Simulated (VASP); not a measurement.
# BeSb with vdW-DF-cx: from relaxation to properties

What structure does BeSb take at this level, and what are its properties? The steps: full relaxation (vdW-DF-cx), second relaxation, density, ELF and potential (vdW-DF-cx), bands along the symmetry lines (vdW-DF-cx), total and projected DOS (vdW-DF-cx), independent-particle dielectric function (vdW-DF-cx), band structure (TB-mBJ), vibrations at Γ (vdW-DF-cx) and bands along the symmetry lines (vdW-DF-cx + SOC). The cell is invented: it takes the structure of COD entry 9008631, EuN (space group 225 there), with all of its atoms replaced by other elements, volume scaled by an estimate. It may not be a known or stable phase.

Program: VASP 6.6.1. Level of theory: vdW-DF-cx; plane waves and PAW (Sb, Be), in the first sound run; inputs show where later runs differ. Results are calculated unless marked as measured.

## (1) Set-up

Before any relaxation, the start is as follows. The structure is cubic, space group Fm-3m (No. 225). The conventional cell has a = 4.962 Å, b = 4.962 Å, c = 4.962 Å, α = 90.00°, β = 90.00°, γ = 90.00°. Nearest to Sb lie 6 Be at 2.48 Å. Be has 6 Sb at 2.48 Å nearest. It derives from EuN. it takes the structure of COD entry 9008631, EuN (space group 225 there), with all of its atoms replaced by other elements, volume scaled by an estimate. Farther neighbours are not listed.

Coordinates:

```cif
data_structure
_symmetry_space_group_name_H-M 'Fm-3m'
_symmetry_Int_Tables_number 225
_cell_length_a 4.9618
_cell_length_b 4.9618
_cell_length_c 4.9618
_cell_angle_alpha 90.000
_cell_angle_beta 90.000
_cell_angle_gamma 90.000
_cell_volume 122.16
loop_
_atom_site_label
_atom_site_type_symbol
_atom_site_symmetry_multiplicity
_atom_site_Wyckoff_symbol
_atom_site_fract_x
_atom_site_fract_y
_atom_site_fract_z
_atom_site_occupancy
Sb1 Sb 4 b 0.50000 0.00000 0.00000 1
Be1 Be 4 a 0.00000 0.00000 0.00000 1
```

## (2) Full relaxation (vdW-DF-cx)

The start need not lie at this functional's minimum. ISIF = 3 frees volume, shape and positions, and EDIFFG sets the threshold on forces and stress at which the search stops. vdW-DF-cx takes its exchange from the same plasmon model as its correlation. LUSE_VDW switches on a nonlocal correlation term for dispersion.

INCAR reads:

```
SYSTEM = BeSb
PREC = Accurate
ENCUT = 400
EDIFF = 1E-06
NELM = 100
ISMEAR = -1
SIGMA = 0.05
LREAL = .FALSE.
ALGO = Normal
GGA = CX
AGGAC = 0
LUSE_VDW = .TRUE.
LASPH = .TRUE.
LORBIT = 11
LWAVE = .FALSE.
LCHARG = .FALSE.
IBRION = 2
NSW = 60
ISIF = 3
EDIFFG = -0.01
```

POSCAR reads:

```
BeSb
1.0
    0.0000000000      2.4809160000      2.4809160000
    2.4809160000      0.0000000000      2.4809160000
    2.4809160000      2.4809160000      0.0000000000
Sb Be
1 1
Direct
    0.5000000000      0.5000000000      0.5000000000
    0.0000000000      0.0000000000      0.0000000000
```

KPOINTS reads:

```
Automatic mesh
0
Gamma
8 8 8
0 0 0
```

Potentials, in the order of the species: Sb and Be (PBE family, release 64).

On the command line:

```bash
mpirun -np 1 vasp_std
```

The program printed:

```text
[banner, memory and clock lines left out]
running    1 mpi-ranks, on    1 nodes
 distrk:  each k-point on    1 cores,    1 groups
 distr:  one band on    1 cores,    1 groups

 POSCAR found type information on POSCAR SbBe
 POSCAR found :  2 types and       2 ions
|                                                                             |
|               ----> ADVICE to this user running VASP <----                  |
|                                                                             |
|     You have switched on vdW-DFT.                                           |
|     This routine was written and supplied by Jiri Klimes. We recommend      |
|     that you carefully read and cite the following publications:            |
|       J. Klimes, D.R. Bowler, A. Michelides                                 |
|          J. Phys.: Cond Matt. 22 022201 (2010)                              |
|       J. Klimes, D.R. Bowler, A. Michelides                                 |
|          Phys. Rev. B. 83, 195131 (2011)                                    |
|     and references therein.                                                 |
|                                                                             |

|                                                                             |
|               ----> ADVICE to this user running VASP <----                  |
|                                                                             |
|     You enforced a specific xc type in the INCAR file but a different       |
|     [... a line on the potential file left out ...]
|     I HOPE YOU KNOW WHAT YOU ARE DOING!                                     |
|                                                                             |

 LDA part: xc-table for (Slater+PW92), standard interpolation
 POSCAR, INCAR and KPOINTS ok, starting setup
 FFT: planning ... GRIDC
 FFT: planning ... GRID_SOFT
 FFT: planning ... GRID
 WAVECAR not read
 entering main loop
       N       E                     dE             d eps       ncg     rms          rms(c)
DAV:   1     0.161156456179E+02    0.16116E+02   -0.23569E+03   406   0.615E+02
DAV:   2    -0.438428672372E+01   -0.20500E+02   -0.19804E+02   546   0.963E+01
DAV:   3    -0.483875702825E+01   -0.45447E+00   -0.45346E+00   553   0.184E+01
DAV:   4    -0.484106829647E+01   -0.23113E-02   -0.23113E-02   637   0.147E+00
DAV:   5    -0.484107031841E+01   -0.20219E-05   -0.20220E-05   595   0.339E-02    0.364E+00
DAV:   6    -0.478754244679E+01    0.53528E-01   -0.76635E-02   546   0.155E+00    0.206E+00
DAV:   7    -0.477394897626E+01    0.13593E-01   -0.59491E-02   511   0.132E+00    0.275E-01
DAV:   8    -0.477376105146E+01    0.18792E-03   -0.15452E-03   434   0.378E-01    0.262E-02
DAV:   9    -0.477378790866E+01   -0.26857E-04   -0.54695E-05   679   0.751E-02    0.154E-02
DAV:  10    -0.477378810748E+01   -0.19882E-06   -0.69855E-06   448   0.182E-02
   1 F= -.47737881E+01 E0= -.47713808E+01  d E =-.477379E+01
 curvature:   0.00 expect dE= 0.000E+00 dE for cont linesearch  0.000E+00
 trial: gam= 0.00000 g(F)=  0.000E+00 g(S)=  0.724E+00 ort = 0.000E+00 (trialstep = 0.100E+01)
 search vector abs. value=  0.724E+00
 bond charge predicted
       N       E                     dE             d eps       ncg     rms          rms(c)
DAV:   1    -0.540869138249E+01   -0.63490E+00   -0.10890E+01   490   0.188E+01    0.290E+00
DAV:   2    -0.508530202982E+01    0.32339E+00   -0.57532E-01   441   0.520E+00    0.156E+00
DAV:   3    -0.498513471134E+01    0.10017E+00   -0.40300E-01   462   0.321E+00    0.392E-01
DAV:   4    -0.498139793106E+01    0.37368E-02   -0.10375E-02   448   0.802E-01    0.238E-01
DAV:   5    -0.497984229925E+01    0.15556E-02   -0.13218E-03   511   0.257E-01    0.772E-02
DAV:   6    -0.497983533152E+01    0.69677E-05   -0.84712E-05   483   0.562E-02    0.202E-02
DAV:   7    -0.497983824798E+01   -0.29165E-05   -0.21571E-06   518   0.138E-02    0.411E-03
DAV:   8    -0.497983812483E+01    0.12315E-06   -0.61624E-08   210   0.191E-03
   2 F= -.49798381E+01 E0= -.49769689E+01  d E =-.206050E+00
[...]
3 F= -.50100146E+01 E0= -.50072559E+01  d E =-.236226E+00
[...]
4 F= -.50100020E+01 E0= -.50072265E+01  d E =-.236214E+00
 curvature:  -0.47 expect dE=-0.238E-04 dE for cont linesearch -0.238E-04
 ZBRENT: accuracy reached
 trial: gam= 0.00000 g(F)=  0.113E-61 g(S)=  0.503E-04 ort =-0.604E-02 (trialstep = 0.944E+00)
 search vector abs. value=  0.503E-04
 bond charge predicted
       N       E                     dE             d eps       ncg     rms          rms(c)
DAV:   1    -0.501005622952E+01   -0.53413E-04   -0.80282E-04   497   0.170E-01    0.251E-02
DAV:   2    -0.501003460481E+01    0.21625E-04   -0.36358E-05   420   0.424E-02    0.136E-02
DAV:   3    -0.501002825963E+01    0.63452E-05   -0.27796E-05   469   0.270E-02    0.395E-03
DAV:   4    -0.501002803283E+01    0.22680E-06   -0.67285E-07   231   0.657E-03
   5 F= -.50100280E+01 E0= -.50072624E+01  d E =-.260023E-04
 trial-energy change:   -0.000026  1 .order   -0.000024   -0.000047   -0.000001
 step:   0.9548(harm=  0.9548)  dis= 0.00000  next Energy=    -5.010026 (dE=-0.240E-04)
 reached required accuracy - stopping structural energy minimisation
```

Run time: 83 s. Hardware: 1 MPI rank of Intel Xeon Platinum 8488C (Sapphire Rapids), shared host; peak memory 0.26 GiB.

The logs omit lines about the potential files and the build; timing stands in the text.

Parts of OUTCAR (step 2):

```text
ion  position               nearest neighbor table
   1  0.500  0.500  0.500-   2 2.48   2 2.48   2 2.48   2 2.48   2 2.48   2 2.48
   2  0.000  0.000  0.000-   1 2.48   1 2.48   1 2.48   1 2.48   1 2.48   1 2.48

  LATTYP: Found a face centered cubic cell.
 ALAT       =     4.9618320000

 Subroutine GETGRP returns: Found 48 space group operations
 (whereof 48 operations were pure point group operations)

The static configuration has the point symmetry O_h .

 Found     29 irreducible k-points:

   k-points           NKPTS =     29   k-points in BZ     NKDIM =     29   number of bands    NBANDS=      7

   dimension x,y,z NGX =    24 NGY =   24 NGZ =   24
   dimension x,y,z NGXF=    48 NGYF=   48 NGZF=   48

   ENCUT  =  400.0 eV  29.40 Ry    5.42 a.u.   5.72  5.72  5.72*2*pi/ulx,y,z

   NELECT =       7.0000    total number of electrons

 k-points in reciprocal lattice and weights: Automatic mesh
   0.00000000  0.00000000  0.00000000       0.002
   0.12500000  0.00000000  0.00000000       0.016
   0.25000000  0.00000000  0.00000000       0.016
   0.37500000  0.00000000  0.00000000       0.016
   0.50000000  0.00000000  0.00000000       0.008
   0.12500000  0.12500000  0.00000000       0.012
   0.25000000  0.12500000  0.00000000       0.047
   0.37500000  0.12500000  0.00000000       0.047
   0.50000000  0.12500000  0.00000000       0.047
[...]
-0.37500000  0.50000000  0.12500000       0.023
  -0.25000000  0.50000000  0.25000000       0.012

 average (electrostatic) potential at core
       1 -84.7226       2 -33.3455

 E-fermi :   7.6000

 k-point     1 :       0.0000    0.0000    0.0000
  band No.  band energies     occupation
      1      -4.7107      2.00000
      2       8.8279      0.00000
      3       8.8279      0.00000
      4       8.8279      0.00000
      5      13.4690      0.00000
      6      15.1820      0.00000
    ...

 k-point     2 :       0.1250    0.0000    0.0000
  band No.  band energies     occupation
      1      -4.4783      2.00000
      2       7.3119      1.99373
      3       8.7884      0.00000
      4       8.7884      0.00000
      5      13.5283      0.00000
      6      14.1071      0.00000
      7      14.1071      0.00000

 k-point     3 :       0.2500    0.0000    0.0000
  band No.  band energies     occupation
      1      -3.7991      2.00000
      2       4.7054      2.00000
      3       8.7754      0.00000
      4       8.7754      0.00000
      5      12.4175      0.00000
      6      12.4175      0.00000
      7      12.8697      0.00000

Total vdW correction in eV:      1.0228070

  Total       -0.0002944     -0.0002944     -0.0002944     -0.0000000     -0.0000000     -0.0000000
  in kB       -0.0131755     -0.0131755     -0.0131755     -0.0000000     -0.0000000     -0.0000000
  external PRESSURE =      -0.0131755 kB  Pullay stress =       0.0000000 kB

  energy-cutoff  :      400.00
  volume of cell :       35.79
      direct lattice vectors                 reciprocal lattice vectors
     0.000000000  2.615739474  2.615739474    -0.191150535  0.191150535  0.191150535
     2.615739474  0.000000000  2.615739474     0.191150535 -0.191150535  0.191150535
     2.615739474  2.615739474 -0.000000000     0.191150535  0.191150535 -0.191150535

 POSITION                                       TOTAL-FORCE (eV/Angst)
 -----------------------------------------------------------------------------------
      2.61574      2.61574      2.61574         0.000000     -0.000000     -0.000000
      5.23148      5.23148      5.23148        -0.000000      0.000000      0.000000
 -----------------------------------------------------------------------------------
    total drift:                                0.000000     -0.000000     -0.000000

  FREE ENERGIE OF THE ION-ELECTRON SYSTEM (eV)
  ---------------------------------------------------
  free  energy   TOTEN  =        -5.0100280328 eV

  energy  without entropy=       -5.0044968523  energy(sigma->0) =       -5.00726244

Total vdW correction in eV:      1.0228147

 reached required accuracy - stopping structural energy minimisation

 total charge
# of ion       s       p       d       tot
------------------------------------------
    1        1.157   1.266   0.042   2.464
    2        0.379   0.518   0.000   0.897
--------------------------------------------------
tot          1.536   1.784   0.042   3.361

[... 3 further parts left out ...]
```

CONTCAR:

```
BeSb
   1.00000000000000
     0.0000000000000000    2.6157394741088327    2.6157394741088327
     2.6157394741088327    0.0000000000000000    2.6157394741088327
     2.6157394741088327    2.6157394741088327   -0.0000000000000000
  Sb              Be
     1     1
Direct
     0.5000000000000000    0.5000000000000000    0.5000000000000000
     1.0000000000000000    1.0000000000000000    1.0000000000000000
```

This run has no spin polarisation. Its electron count is odd, so without a moment it is a metal by construction. The k-mesh is coarse for a metal. The PAW data sets were made with PBE, which is usual practice but a small mismatch for other functionals. After so large a change of volume the plane waves of the start cell no longer fit, so the final stress carries a basis-set error. The run keeps the 48 symmetry operations of its start, so it cannot find a distortion of lower symmetry.

Relaxation path:

```tsv
step	energy less that of the first step (eV)	largest force (eV/Å)	pressure (GPa)	volume (Å³)
1	0.0000	0.0000	16.59	30.54
2	-0.2061	0.0000	-4.03	38.08
3	-0.2362	0.0000	0.10	35.75
4	-0.2362	0.0000	-0.12	35.86
5	-0.2362	0.0000	0.00	35.79
```

```tsv
conventional cell, symmetrised	before	after	change
a (Å)	4.962	5.231	+5.4 %
b (Å)	4.962	5.231	+5.4 %
c (Å)	4.962	5.231	+5.4 %
volume (Å³/atom)	15.27	17.90	+17.2 %
```

Final coordinates:

```
Sb Be
1.0
     0.00000    2.61574    2.61574
     2.61574    0.00000    2.61574
     2.61574    2.61574    0.00000
Sb Be
1 1
Direct
  0.50000 0.50000 0.50000
  0.00000 0.00000 0.00000
```

This step gave:

| Property | Result |
| --- | --- |
| electrons | 7 |
| bands | 7 |
| irreducible k-points | 29 |
| symmetry operations | 48 |
| free energy (TOTEN) | -5.010 eV |
| energy at zero smearing | -5.007 eV |
| Fermi energy | 7.6 eV |
| pressure | -0.001318 GPa |
| metallic | yes |
| SCF cycles over all ionic steps | 33 |

It ends with forces that vanish by symmetry and a pressure of 0.00 GPa.

## (3) Second relaxation

The basis stayed that of the start cell while the cell moved. A rerun from the cell reached resets it; the error of the finite cutoff stays. The mesh changes with the cell too.

INCAR is that of step 2.

POSCAR reads:

```
BeSb
1.0
    0.0000000000      2.6157394741      2.6157394741
    2.6157394741      0.0000000000      2.6157394741
    2.6157394741      2.6157394741      0.0000000000
Sb Be
1 1
Direct
    0.5000000000      0.5000000000      0.5000000000
    0.0000000000      0.0000000000      0.0000000000
```

KPOINTS reads:

```
Automatic mesh
0
Gamma
7 7 7
0 0 0
```

On the command line:

```bash
mpirun -np 1 vasp_std
```

The program printed:

```text
[banner, memory and clock lines left out]
running    1 mpi-ranks, on    1 nodes
 distrk:  each k-point on    1 cores,    1 groups
 distr:  one band on    1 cores,    1 groups

 POSCAR found type information on POSCAR SbBe
 POSCAR found :  2 types and       2 ions
 [... a notice as in an earlier step ...]

 [... a notice as in an earlier step ...]

 LDA part: xc-table for (Slater+PW92), standard interpolation
 POSCAR, INCAR and KPOINTS ok, starting setup
 FFT: planning ... GRIDC
 FFT: planning ... GRID_SOFT
 FFT: planning ... GRID
 WAVECAR not read
 entering main loop
       N       E                     dE             d eps       ncg     rms          rms(c)
DAV:   1     0.148017038169E+02    0.14802E+02   -0.24193E+03   280   0.612E+02
DAV:   2    -0.462509167148E+01   -0.19427E+02   -0.18941E+02   350   0.946E+01
DAV:   3    -0.499913530297E+01   -0.37404E+00   -0.34873E+00   441   0.163E+01
DAV:   4    -0.500094311918E+01   -0.18078E-02   -0.18053E-02   378   0.988E-01
DAV:   5    -0.500094463342E+01   -0.15142E-05   -0.15153E-05   441   0.304E-02    0.275E+00
DAV:   6    -0.498515521787E+01    0.15789E-01   -0.35045E-02   357   0.943E-01    0.158E+00
DAV:   7    -0.498408096978E+01    0.10742E-02   -0.24583E-02   378   0.869E-01    0.228E-01
DAV:   8    -0.498426800270E+01   -0.18703E-03   -0.93905E-04   308   0.308E-01    0.295E-02
DAV:   9    -0.498430152080E+01   -0.33518E-04   -0.73759E-05   427   0.780E-02    0.146E-02
DAV:  10    -0.498429989097E+01    0.16298E-05   -0.95936E-06   357   0.179E-02    0.475E-03
DAV:  11    -0.498429957075E+01    0.32023E-06   -0.28419E-07   252   0.459E-03
   1 F= -.49842996E+01 E0= -.49802341E+01  d E =-.498430E+01
 curvature:   0.00 expect dE= 0.000E+00 dE for cont linesearch  0.000E+00
 trial: gam= 0.00000 g(F)=  0.286E-66 g(S)=  0.279E-04 ort = 0.000E+00 (trialstep = 0.100E+01)
 search vector abs. value=  0.279E-04
 reached required accuracy - stopping structural energy minimisation
```

The job ended after 34 s (1 MPI rank; peak memory 0.26 GiB).

From OUTCAR (step 3):

```text
  LATTYP: Found a face centered cubic cell.
 ALAT       =     5.2314789482

The static configuration has the point symmetry O_h .

 Found     20 irreducible k-points:

   k-points           NKPTS =     20   k-points in BZ     NKDIM =     20   number of bands    NBANDS=      7

   ENCUT  =  400.0 eV  29.40 Ry    5.42 a.u.   6.03  6.03  6.03*2*pi/ulx,y,z

   NELECT =       7.0000    total number of electrons

 E-fermi :   7.5235

 k-point     1 :       0.0000    0.0000    0.0000
  band No.  band energies     occupation
      1      -4.7083      2.00000
      2       8.8267      0.00000
      3       8.8267      0.00000
      4       8.8267      0.00000
      5      13.4661      0.00000
      6      15.1836      0.00000
    ...

 k-point     2 :       0.1429    0.0000    0.0000
  band No.  band energies     occupation
      1      -4.4053      2.00000
      2       6.9547      1.99998
      3       8.7797      0.00000
      4       8.7797      0.00000
      5      13.4488      0.00000
      6      13.8576      0.00000
      7      13.8576      0.00000

Total vdW correction in eV:      1.0224090

  Total        0.0196280      0.0196280      0.0196280     -0.0000000     -0.0000000      0.0000000
  in kB        0.8785632      0.8785632      0.8785632     -0.0000000     -0.0000000      0.0000000
  external PRESSURE =       0.8785632 kB  Pullay stress =       0.0000000 kB

  energy-cutoff  :      400.00
  volume of cell :       35.79
      direct lattice vectors                 reciprocal lattice vectors
     0.000000000  2.615739474  2.615739474    -0.191150535  0.191150535  0.191150535
     2.615739474  0.000000000  2.615739474     0.191150535 -0.191150535  0.191150535
     2.615739474  2.615739474  0.000000000     0.191150535  0.191150535 -0.191150535

 POSITION                                       TOTAL-FORCE (eV/Angst)
 -----------------------------------------------------------------------------------
      2.61574      2.61574      2.61574         0.000000      0.000000      0.000000
      0.00000      0.00000      0.00000         0.000000     -0.000000     -0.000000
 -----------------------------------------------------------------------------------
    total drift:                                0.000000     -0.000000     -0.000000

  FREE ENERGIE OF THE ION-ELECTRON SYSTEM (eV)
  ---------------------------------------------------
  free  energy   TOTEN  =        -4.9842995707 eV

  energy  without entropy=       -4.9761687058  energy(sigma->0) =       -4.98023414

Total vdW correction in eV:      1.0224105

 total charge
# of ion       s       p       d       tot
------------------------------------------
    1        1.157   1.268   0.041   2.466
    2        0.375   0.519   0.000   0.894
--------------------------------------------------
tot          1.532   1.787   0.041   3.361

[... 3 parts as in an earlier step ...]

[... 7 further parts left out ...]
```

Little changed from the start: no atom moved by 0.005 Å and no cell edge by 0.1 %.

Numbers from this step:

| Property | Result |
| --- | --- |
| irreducible k-points | 20 |
| free energy (TOTEN) | -4.984 eV |
| energy at zero smearing | -4.980 eV |
| Fermi energy | 7.524 eV |
| pressure | 0.08786 GPa |
| SCF cycles over all ionic steps | 11 |

It ends with forces that vanish by symmetry and a pressure of 0.09 GPa. The volume moved by under 0.01 %: the run met its threshold at the first step.

(Continued in part 2 of 4.)

[Lines on the potential files, build, host, timing and source positions are cut from VASP's logs without a mark.]

[Logs are printed without paths, hosts, clocks, repeated set-up lines and the standing remarks that a program may print on its own settings, such as how far it seeks lower states.]

[Hosts, paths, dates, database ids (printed as entryN), source tags and the programs' standing remarks are cut or masked in the printed files.]

[A measured line is paired with the nearest computed mode of its activity, which favours agreement.]

[In band tables of VASP the shares of atoms and orbitals are scaled to a sum of 1 inside the atoms' spheres.]
